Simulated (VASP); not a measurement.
RuSi (B20) is relaxed at rising pressure, each step from the one before. Symmetry mostly holds the structure type, and other phases were not tried. The k-mesh is the same at all pressures.

Data:

```xyz
8
Lattice="4.6674 0.0000 0.0000 0.0000 4.6674 0.0000 0.0000 0.0000 4.6674" Properties=species:S:1:pos:R:3 pbc="T T T"
Si     0.7554     1.5783     3.0891
Si     3.0891     0.7554     1.5783
Si     3.9120     3.9120     3.9120
Si     1.5783     3.0891     0.7554
Ru     4.0551     2.9459     1.7214
Ru     1.7214     4.0551     2.9459
Ru     0.6122     0.6122     0.6122
Ru     2.9459     1.7214     4.0551
```

These are LDA (Ceperley-Alder, Perdew-Zunger), VASP's LDA PAW potentials (set 64) (plane waves; VASP 6.6.1) values and carry that method's errors. Settings: 500 eV cut-off, 5×5×5 Γ-centred mesh, Gaussian smearing of 0.050 eV, potentials Si Ru_pv.

```
P (GPa)  V (Å³/atom)  H − H(0) (eV/atom)  space group  k-mesh
-------  -----------  ------------------  -----------  ------
0              12.71               0.000        P2_13   5×5×5
5              12.46               0.393        P2_13   5×5×5
10                 ?                   ?        P2_13   5×5×5
20             11.86               1.530        P2_13   5×5×5
30                 ?                   ?        P2_13   5×5×5
45             11.13               3.320        P2_13   5×5×5
```

Task: Complete the blanks.

Result: 
- 30, V (Å³/atom): 11.52
- 30, H − H(0) (eV/atom): 2.260
- 10, V (Å³/atom): 12.23
- 10, H − H(0) (eV/atom): 0.778

Pressures at which the relaxation failed are left out.

The compound is RuSi in the B20 structure.
